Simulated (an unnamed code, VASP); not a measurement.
# Cross-check of TeWSe between VASP and the unnamed code, part 2 of 3

Aim: how closely do two programs agree when they are given the same cell, functional and k mesh? The cell is taken from a series of runs on this material, whose earlier steps may have relaxed, scaled, displaced or heated it; both programs get it as it stands.

VASP 6.6.1 and the unnamed code.

So far: The structure; the unnamed code: zone-centre phonons, PBEsol, pair 1.

## Step 3: VASP: zone-centre phonons, PBEsol, pair 1

Level of this step: PBEsol, no spin polarisation; plane waves and PAW (W, Se, Te) (VASP).

The same cell, functional and mesh now go to VASP, with its own data sets.

Lines of VASP's logs that name or quote its potential files are left out.

INCAR reads:

```
SYSTEM = TeWSe
PREC = Accurate
ENCUT = 600
EDIFF = 1E-08
NELM = 120
ISMEAR = 0
SIGMA = 0.01
LREAL = .FALSE.
ALGO = Normal
GGA = PS
NBANDS = 15
LASPH = .TRUE.
LORBIT = 11
LWAVE = .FALSE.
LCHARG = .FALSE.
ISIF = 2
IBRION = 8
GGA_COMPAT = .FALSE.
EFERMI = MIDGAP
NELMDL = -8
KPAR = 2
```

POSCAR reads:

```
TeWSe
1.0
    3.4489566389      0.0000000000      0.0000000000
   -1.7244783194      2.9868840658      0.0000000000
    0.0000000000      0.0000000000     30.4000000000
W Se Te
1 1 1
Direct
    0.3333333333      0.6666666667      0.3305501669
    0.6666666666      0.3333333334      0.3829817321
    0.6666666666      0.3333333334      0.2700207326
```

KPOINTS reads:

```
Automatic mesh
0
Gamma
9 9 1
0 0 0
```

PAW data sets: W, Se and Te (PBE family, release 64).

Launch:

```bash
mpirun -np 2 vasp_std
```

Numbers of over 12 decimals in the logs are rounded to 6 here.

What it wrote:

```text
[banner, memory and clock lines left out]
running    2 mpi-ranks, on    1 nodes
 distrk:  each k-point on    1 cores,    2 groups
 distr:  one band on    1 cores,    1 groups

 POSCAR found type information on POSCAR W SeTe
 POSCAR found :  3 types and       3 ions
|                                                                             |
|               ----> ADVICE to this user running VASP <----                  |
|                                                                             |
|     You enforced a specific xc type in the INCAR file but a different       |
|     [... a line on the potential file left out ...]
|     I HOPE YOU KNOW WHAT YOU ARE DOING!                                     |
|                                                                             |

 LDA part: xc-table for (Slater+PW92), standard interpolation
 POSCAR, INCAR and KPOINTS ok, starting setup
 FFT: planning ... GRIDC
 FFT: planning ... GRID_SOFT
 FFT: planning ... GRID
 WAVECAR not read
 entering main loop
       N       E                     dE             d eps       ncg     rms          rms(c)
DAV:   1     0.131961730615E+03    0.13196E+03   -0.58549E+03   360   0.932E+02
DAV:   2    -0.679857334834E+01   -0.13876E+03   -0.12910E+03   616   0.152E+02
DAV:   3    -0.226224173223E+02   -0.15824E+02   -0.15686E+02   514   0.638E+01
DAV:   4    -0.230252908100E+02   -0.40287E+00   -0.40004E+00   488   0.130E+01
DAV:   5    -0.230349967990E+02   -0.97060E-02   -0.96952E-02   522   0.187E+00
DAV:   6    -0.230351750115E+02   -0.17821E-03   -0.17819E-03   490   0.194E-01
DAV:   7    -0.230351770390E+02   -0.20275E-05   -0.20274E-05   565   0.227E-02
DAV:   8    -0.230351770844E+02   -0.45330E-07   -0.45382E-07   504   0.244E-03    0.207E+01
DAV:   9    -0.222970548635E+02    0.73812E+00   -0.20591E+00   547   0.996E+00    0.871E+00
DAV:  10    -0.221798421184E+02    0.11721E+00   -0.12149E+00   465   0.777E+00    0.462E+00
DAV:  11    -0.220793383609E+02    0.10050E+00   -0.17663E-01   423   0.356E+00    0.937E-01
DAV:  12    -0.220777514891E+02    0.15869E-02   -0.37251E-02   493   0.116E+00    0.406E-01
DAV:  13    -0.220769522718E+02    0.79922E-03   -0.28149E-03   479   0.382E-01    0.240E-01
DAV:  14    -0.220765131806E+02    0.43909E-03   -0.13124E-03   465   0.253E-01    0.798E-02
[...]
DAV:  24    -0.220770472051E+02   -0.80343E-05   -0.41147E-07   423   0.188E-03    0.834E-04
DAV:  25    -0.220770498436E+02   -0.26385E-05   -0.42642E-08   448   0.888E-04    0.337E-04
DAV:  26    -0.220770517473E+02   -0.19037E-05   -0.32597E-08   455   0.576E-04    0.456E-04
DAV:  27    -0.220770524116E+02   -0.66427E-06   -0.53983E-09   422   0.263E-04    0.231E-04
DAV:  28    -0.220770528689E+02   -0.45732E-06   -0.46265E-09   408   0.173E-04    0.963E-05
DAV:  29    -0.220770529709E+02   -0.10200E-06    0.87761E-11   390   0.850E-05    0.109E-04
DAV:  30    -0.220770530220E+02   -0.51127E-07    0.10014E-10   327   0.137E-04    0.250E-05
DAV:  31    -0.220770530275E+02   -0.54899E-08    0.69850E-10   362   0.665E-05
   1 F= -.22077053E+02 E0= -.22077053E+02  d E =0.000000E+00
 Linear response reoptimize wavefunctions to high precision
DAV:   1    -0.220770530322E+02   -0.47191E-08    0.75908E-10   313   0.206E-05
DAV:   2    -0.220770530322E+02    0.23647E-10    0.77267E-10   383   0.103E-05
 Linear response DOF=           6
 Linear response progress:
  Degree of freedom:   1/  6
       N       E                     dE             d eps       ncg     rms          rms(c)
RMM:   1    -0.117317580309E+00   -0.11732E+00   -0.99709E-02  2117   0.174E+00
RMM:   2    -0.113771592525E+00    0.35460E-02   -0.29889E-03  1878   0.317E-01    0.142E-01
RMM:   3    -0.113366238816E+00    0.40535E-03   -0.21547E-04  1953   0.805E-02    0.843E-02
RMM:   4    -0.113256668518E+00    0.10957E-03   -0.25653E-04  1910   0.974E-02    0.110E-02
RMM:   5    -0.113288291958E+00   -0.31623E-04   -0.42243E-06  2177   0.121E-02    0.417E-03
RMM:   6    -0.113300052651E+00   -0.11761E-04   -0.80865E-07  2165   0.391E-03    0.768E-04
RMM:   7    -0.113296172204E+00    0.38804E-05    0.57568E-07  2171   0.101E-03    0.340E-04
RMM:   8    -0.113294929985E+00    0.12422E-05    0.49257E-07  2267   0.370E-04    0.122E-04
RMM:   9    -0.113294891913E+00    0.38072E-07    0.13669E-07  2226   0.126E-04    0.530E-05
RMM:  10    -0.113294953885E+00   -0.61971E-07    0.71473E-08  2277   0.754E-05    0.105E-05
RMM:  11    -0.113294989760E+00   -0.35875E-07    0.60037E-08  2357   0.395E-05    0.519E-06
RMM:  12    -0.113295008357E+00   -0.18597E-07    0.16774E-09  2252   0.324E-05    0.159E-06
RMM:  13    -0.113295012566E+00   -0.42092E-08   -0.59282E-09  2231   0.285E-05    0.415E-07
 first order change of Fermi-energy  -0.26317E-03
 force on displaced ion       1 direction 1 : -16.364  -0.002   0.000
 Linear response progress:
  Degree of freedom:   2/  6
       N       E                     dE             d eps       ncg     rms          rms(c)
RMM:   1    -0.155860594896E+00   -0.15586E+00   -0.12179E-01   653   0.187E+00
RMM:   2    -0.147902576602E+00    0.79580E-02   -0.49409E-03   554   0.402E-01    0.158E-01
RMM:   3    -0.147328132073E+00    0.57444E-03   -0.37418E-04   608   0.103E-01    0.942E-02
RMM:   4    -0.147254487618E+00    0.73644E-04   -0.27029E-04   587   0.907E-02    0.317E-02
[...]
RMM:  11    -0.147383683885E+00   -0.13778E-06   -0.30455E-08   637   0.406E-04    0.647E-05
RMM:  12    -0.147383774893E+00   -0.91008E-07   -0.13888E-08   662   0.163E-04    0.320E-05
RMM:  13    -0.147383716743E+00    0.58150E-07   -0.37734E-08   648   0.185E-04    0.218E-05
RMM:  14    -0.147383756621E+00   -0.39878E-07   -0.20279E-08   697   0.121E-04    0.126E-05
RMM:  15    -0.147383753894E+00    0.27266E-08   -0.39024E-08   704   0.993E-05    0.777E-06
 first order change of Fermi-energy  -0.36158E+00
 force on displaced ion       1 direction 3 :   0.000   0.000 -25.350
 Linear response progress:
  Degree of freedom:   3/  6
       N       E                     dE             d eps       ncg     rms          rms(c)
RMM:   1    -0.737208153161E-01   -0.73721E-01    0.61126E-02  2915   0.153E+00
RMM:   2    -0.727941735891E-01    0.92664E-03   -0.23605E-03  1971   0.317E-01    0.101E-01
RMM:   3    -0.728759184350E-01   -0.81745E-04   -0.10244E-04  2075   0.540E-02    0.601E-02
RMM:   4    -0.730081261895E-01   -0.13221E-03   -0.36692E-05  2058   0.330E-02    0.730E-03
RMM:   5    -0.729764436711E-01    0.31683E-04   -0.51591E-07  2128   0.656E-03    0.242E-03
RMM:   6    -0.729639922066E-01    0.12451E-04    0.64655E-08  2193   0.227E-03    0.658E-04
RMM:   7    -0.729670546637E-01   -0.30625E-05   -0.36861E-08  2114   0.790E-04    0.165E-04
RMM:   8    -0.729665851904E-01    0.46947E-06    0.12073E-07  2267   0.226E-04    0.511E-05
RMM:   9    -0.729663523739E-01    0.23282E-06    0.60832E-08  2278   0.883E-05    0.255E-05
RMM:  10    -0.729661388057E-01    0.21357E-06   -0.10730E-09  2113   0.742E-05    0.513E-06
RMM:  11    -0.729661664837E-01   -0.27678E-07    0.25353E-09  2382   0.473E-05    0.346E-06
RMM:  12    -0.729661703257E-01   -0.38420E-08   -0.70302E-09  2203   0.436E-05    0.827E-07
 first order change of Fermi-energy   0.20242E-03
 force on displaced ion       2 direction 1 :  -8.442   0.000   0.000
 Linear response progress:
  Degree of freedom:   4/  6
       N       E                     dE             d eps       ncg     rms          rms(c)
RMM:   1    -0.125023412033E+00   -0.12502E+00    0.81930E-02   810   0.156E+00
RMM:   2    -0.123394870914E+00    0.16285E-02   -0.28140E-03   577   0.338E-01    0.238E-01
RMM:   3    -0.123236051550E+00    0.15882E-03   -0.40741E-04   609   0.112E-01    0.194E-01
RMM:   4    -0.123261940454E+00   -0.25889E-04   -0.28170E-04   593   0.708E-02    0.562E-02
RMM:   5    -0.123231656431E+00    0.30284E-04   -0.10131E-04   579   0.529E-02    0.110E-02
RMM:   6    -0.123241925436E+00   -0.10269E-04   -0.48543E-06   607   0.128E-02    0.329E-03
RMM:   7    -0.123243274478E+00   -0.13490E-05   -0.37989E-07   619   0.314E-03    0.118E-03
RMM:   8    -0.123245860110E+00   -0.25856E-05   -0.38631E-08   620   0.930E-04    0.607E-04
RMM:   9    -0.123251268490E+00   -0.54084E-05   -0.63190E-08   597   0.945E-04    0.254E-04
RMM:  10    -0.123254816131E+00   -0.35476E-05   -0.37359E-08   625   0.570E-04    0.170E-04
RMM:  11    -0.123258943793E+00   -0.41277E-05   -0.67289E-08   650   0.668E-04    0.741E-05
RMM:  12    -0.123259186787E+00   -0.24299E-06   -0.36506E-08   680   0.340E-04    0.440E-05
RMM:  13    -0.123259403644E+00   -0.21686E-06   -0.17246E-07   676   0.149E-04    0.299E-05
RMM:  14    -0.123259540167E+00   -0.13652E-06   -0.10802E-07   674   0.170E-04    0.115E-05
RMM:  15    -0.123259537698E+00    0.24684E-08    0.43868E-08   681   0.656E-05    0.856E-06
 first order change of Fermi-energy   0.15310E+01
 force on displaced ion       2 direction 3 :  -0.000  -0.000 -14.915
 Linear response progress:
  Degree of freedom:   5/  6
       N       E                     dE             d eps       ncg     rms          rms(c)
RMM:   1    -0.370246926155E-01   -0.37025E-01    0.15288E-02  2908   0.987E-01
RMM:   2    -0.364660989263E-01    0.55859E-03   -0.13356E-03  2031   0.249E-01    0.721E-02
RMM:   3    -0.364689321298E-01   -0.28332E-05   -0.73579E-05  1996   0.493E-02    0.433E-02
RMM:   4    -0.364727426046E-01   -0.38105E-05   -0.15778E-05  2099   0.214E-02    0.127E-02
RMM:   5    -0.364712440794E-01    0.14985E-05   -0.19731E-06  2214   0.623E-03    0.290E-03
RMM:   6    -0.364587528013E-01    0.12491E-04   -0.28759E-07  2086   0.287E-03    0.603E-04
RMM:   7    -0.364587737122E-01   -0.20911E-07    0.10497E-07  2253   0.451E-04    0.533E-04
RMM:   8    -0.364587546544E-01    0.19058E-07    0.87911E-08  2220   0.184E-04    0.804E-05
RMM:   9    -0.364586192212E-01    0.13543E-06    0.77781E-08  2283   0.588E-05    0.207E-05
RMM:  10    -0.364585754661E-01    0.43755E-07    0.89183E-10  2265   0.300E-05    0.858E-06
RMM:  11    -0.364585636957E-01    0.11770E-07    0.70935E-09  2314   0.214E-05    0.490E-06
RMM:  12    -0.364585615622E-01    0.21335E-08   -0.19712E-08  2047   0.189E-05    0.208E-06
 first order change of Fermi-energy   0.32775E-04
 force on displaced ion       3 direction 1 :  -7.279  -0.001  -0.001
 Linear response progress:
  Degree of freedom:   6/  6
       N       E                     dE             d eps       ncg     rms          rms(c)
RMM:   1    -0.892154094794E-01   -0.89215E-01    0.49689E-02   848   0.109E+00
RMM:   2    -0.882732845844E-01    0.94212E-03   -0.23245E-03   577   0.295E-01    0.212E-01
RMM:   3    -0.880845867637E-01    0.18870E-03   -0.50444E-04   583   0.126E-01    0.183E-01
RMM:   4    -0.880573654788E-01    0.27221E-04   -0.18383E-04   606   0.598E-02    0.823E-02
RMM:   5    -0.880561551249E-01    0.12104E-05   -0.64958E-05   588   0.464E-02    0.139E-02
RMM:   6    -0.880590938883E-01   -0.29388E-05   -0.31157E-06   622   0.105E-02    0.755E-03
RMM:   7    -0.880626953149E-01   -0.36014E-05   -0.14946E-06   602   0.633E-03    0.321E-03
RMM:   8    -0.880648693466E-01   -0.21740E-05   -0.11597E-07   618   0.144E-03    0.168E-03
RMM:   9    -0.880679054596E-01   -0.30361E-05   -0.10606E-07   609   0.116E-03    0.619E-04
RMM:  10    -0.880714721342E-01   -0.35667E-05   -0.79262E-08   629   0.608E-04    0.261E-04
RMM:  11    -0.880748530624E-01   -0.33809E-05   -0.77137E-08   657   0.591E-04    0.113E-04
RMM:  12    -0.880768269819E-01   -0.19739E-05    0.10207E-08   686   0.446E-04    0.115E-04
RMM:  13    -0.880773963641E-01   -0.56938E-06    0.30709E-07   694   0.339E-04    0.447E-05
RMM:  14    -0.880774035303E-01   -0.71662E-08    0.77036E-08   696   0.170E-04    0.320E-05
 first order change of Fermi-energy  -0.11687E+01
 force on displaced ion       3 direction 3 :  -0.000   0.000 -13.957
 Linear response finished
```

Hardware: 2 MPI ranks of Intel Xeon 6975P-C (Granite Rapids), shared host.

From OUTCAR (step 3):

```text
ion  position               nearest neighbor table
   1  0.333  0.667  0.331-   2 2.55   2 2.55   2 2.55   3 2.71   3 2.71   3 2.71
   2  0.667  0.333  0.383-   1 2.55   1 2.55   1 2.55
   3  0.667  0.333  0.270-   1 2.71   1 2.71   1 2.71

  LATTYP: Found a hexagonal cell.
 ALAT       =     3.4489566389
 C/A-ratio  =     8.8142598423

 Subroutine GETGRP returns: Found  6 space group operations
 (whereof  6 operations were pure point group operations)

The static configuration has the point symmetry C_3v.

 Found     12 irreducible k-points:

   k-points           NKPTS =     12   k-points in BZ     NKDIM =     12   number of bands    NBANDS=     15

   dimension x,y,z NGX =    28 NGY =   28 NGZ =  250
   dimension x,y,z NGXF=    56 NGYF=   56 NGZF=  500

   ENCUT  =  600.0 eV  44.10 Ry    6.64 a.u.   6.89  6.89 60.72*2*pi/ulx,y,z

   NELECT =      18.0000    total number of electrons

 k-points in reciprocal lattice and weights: Automatic mesh
   0.00000000  0.00000000  0.00000000       0.012
   0.11111111  0.00000000  0.00000000       0.074
   0.22222222  0.00000000  0.00000000       0.074
   0.33333333  0.00000000  0.00000000       0.074
   0.44444444  0.00000000  0.00000000       0.074
   0.11111111  0.11111111  0.00000000       0.074
   0.22222222  0.11111111  0.00000000       0.148
   0.33333333  0.11111111  0.00000000       0.148
   0.44444444  0.11111111  0.00000000       0.074
   0.22222222  0.22222222  0.00000000       0.074
   0.33333333  0.22222222  0.00000000       0.148
   0.33333333  0.33333333  0.00000000       0.025

 average (electrostatic) potential at core
       1 -47.9527       2 -60.5798       3 -96.6074

  Total       -1.6815651     -1.6815651     -0.1330547     -0.0000000      0.0000000      0.0000000
  in kB       -8.6028943     -8.6028943     -0.6807082     -0.0000000      0.0000000      0.0000000
  external PRESSURE =      -5.9621656 kB  Pullay stress =       0.0000000 kB

  energy-cutoff  :      600.00
  volume of cell :      313.17
      direct lattice vectors                 reciprocal lattice vectors
     3.448956639  0.000000000  0.000000000     0.289942758  0.167398529  0.000000000
    -1.724478319  2.986884066  0.000000000     0.000000000  0.334797059  0.000000000
     0.000000000  0.000000000 30.400000000     0.000000000  0.000000000  0.032894737

 POSITION                                       TOTAL-FORCE (eV/Angst)
 -----------------------------------------------------------------------------------
     -0.00000      1.99126     10.04873         0.000000      0.000000     -0.010268
      1.72448      0.99563     11.64264         0.000000     -0.000000     -0.031554
      1.72448      0.99563      8.20863        -0.000000      0.000000      0.041822
 -----------------------------------------------------------------------------------
    total drift:                                0.000000     -0.000000     -0.000310

 Eigenvectors and eigenvalues of the dynamical matrix
 ----------------------------------------------------

   1 f  =    8.330370 THz    52.341259 2PiTHz  277.871237 cm-1    34.451627 meV
             X         Y         Z           dx          dy          dz
     -0.000000  1.991256 10.048725    -0.000000    0.000000   -0.659818
      1.724478  0.995628 11.642645     0.000000   -0.000000    0.715693
      1.724478  0.995628  8.208630     0.000000    0.000000    0.228963

   2 f  =    6.667317 THz    41.891989 2PiTHz  222.397762 cm-1    27.573796 meV
             X         Y         Z           dx          dy          dz
     -0.000000  1.991256 10.048725    -0.610902   -0.301138   -0.000000
      1.724478  0.995628 11.642645     0.603708    0.297592   -0.000000
      1.724478  0.995628  8.208630     0.258550    0.127450    0.000000

   3 f  =    6.667317 THz    41.891989 2PiTHz  222.397762 cm-1    27.573796 meV
             X         Y         Z           dx          dy          dz
     -0.000000  1.991256 10.048725     0.301138   -0.610902    0.000000
      1.724478  0.995628 11.642645    -0.297592    0.603708   -0.000000
      1.724478  0.995628  8.208630    -0.127450    0.258550    0.000000

   4 f  =    6.099412 THz    38.323734 2PiTHz  203.454476 cm-1    25.225129 meV
             X         Y         Z           dx          dy          dz
     -0.000000  1.991256 10.048725    -0.000000   -0.000000    0.306138
      1.724478  0.995628 11.642645     0.000000   -0.000000    0.534303
      1.724478  0.995628  8.208630     0.000000    0.000000   -0.787908

   5 f  =    4.167840 THz    26.187313 2PiTHz  139.024189 cm-1    17.236795 meV
             X         Y         Z           dx          dy          dz
     -0.000000  1.991256 10.048725     0.228940    0.112853   -0.000000
      1.724478  0.995628 11.642645     0.526726    0.259644    0.000000
      1.724478  0.995628  8.208630    -0.688955   -0.339613   -0.000000

   6 f  =    4.167840 THz    26.187313 2PiTHz  139.024189 cm-1    17.236795 meV
             X         Y         Z           dx          dy          dz
     -0.000000  1.991256 10.048725    -0.112853    0.228940   -0.000000
      1.724478  0.995628 11.642645    -0.259644    0.526726    0.000000
      1.724478  0.995628  8.208630     0.339613   -0.688955   -0.000000

   7 f/i=    0.000515 THz     0.003236 2PiTHz    0.017178 cm-1     0.002130 meV
             X         Y         Z           dx          dy          dz
     -0.000000  1.991256 10.048725     0.000000    0.000000    0.686236
      1.724478  0.995628 11.642645     0.000000    0.000000    0.449782
      1.724478  0.995628  8.208630     0.000000    0.000000    0.571644

   8 f/i=    0.000857 THz     0.005388 2PiTHz    0.028602 cm-1     0.003546 meV
             X         Y         Z           dx          dy          dz
     -0.000000  1.991256 10.048725     0.257595    0.636090   -0.000000
      1.724478  0.995628 11.642645     0.168752    0.416706   -0.000000
      1.724478  0.995628  8.208630     0.214615    0.529956   -0.000000

   9 f/i=    0.000857 THz     0.005388 2PiTHz    0.028602 cm-1     0.003546 meV
             X         Y         Z           dx          dy          dz
     -0.000000  1.991256 10.048725     0.636090   -0.257595   -0.000000
      1.724478  0.995628 11.642645     0.416706   -0.168752   -0.000000
      1.724478  0.995628  8.208630     0.529956   -0.214615   -0.000000

 ELASTIC MODULI CONTR FROM IONIC RELAXATION (kBar)
 Direction    XX          YY          ZZ          XY          YZ          ZX
 --------------------------------------------------------------------------------
 XX         -87.6627    -59.0795   -189.5910     -0.0000      2.2067      0.0000
 YY         -59.0795    -87.6627   -189.5910     -0.0000     -2.2067     -0.0000
 ZZ        -189.5910   -189.5910   -489.9472     -0.0000     -0.0000     -0.0000
 XY          -0.0000     -0.0000     -0.0000    -14.2916     -0.0000      2.5889
 YZ           2.2067     -2.2067     -0.0000     -0.0000   -229.5348     -0.0000
 ZX           0.0000     -0.0000     -0.0000      2.5889     -0.0000   -195.5659
 --------------------------------------------------------------------------------
```

This run has no spin polarisation, so a moment on W, if there is one, isn't seen. The data set W keeps the semicore shell frozen, which is cheaper and a little less accurate.

## Step 4: Comparison

Known differences besides the potentials themselves: fixed occupations in the unnamed code, narrow Gaussian smearing in VASP; the unnamed code cuts the interaction across the vacuum, VASP repeats the sheet without a dipole correction; the data sets hold 46 valence electrons in the unnamed code (on its PAW soft_1 files) and 18 in VASP; the cutoff is 420 eV in the unnamed code and 600 eV in VASP; the unnamed code makes its cores anew for this functional, VASP keeps those of its PBE data sets. Total energies have different zeros and are not compared.

Compared:

```tsv
quantity	unnamed code	VASP	difference
optical mode 1 to 2 (cm⁻¹)	139.1	139.0	+0.05 %
optical mode 3 (cm⁻¹)	202.3	203.5	-0.56 %
optical mode 4 to 5 (cm⁻¹)	222.2	222.4	-0.07 %
optical mode 6 (cm⁻¹)	277.4	277.9	-0.17 %
```

Modes are paired by rising frequency, not by their patterns, so a pair may set unlike modes beside each other; they are those without the splitting of longitudinal modes. Where the cell holds vacuum, a pressure given here is an average over it and none of the material.

(Continued in part 3 of 3.)

[Lines on the potential files, build, host, timing and source positions are cut from VASP's logs without a mark.]

[Logs are printed without paths, hosts, clocks, repeated set-up lines and the standing remarks that a program may print on its own settings, such as how far it seeks lower states.]

[Hosts, paths, dates, database ids (printed as entryN), source tags and the programs' standing remarks are cut or masked in the printed files.]

[VASP runs that did not converge can be left out without a line of their own.]
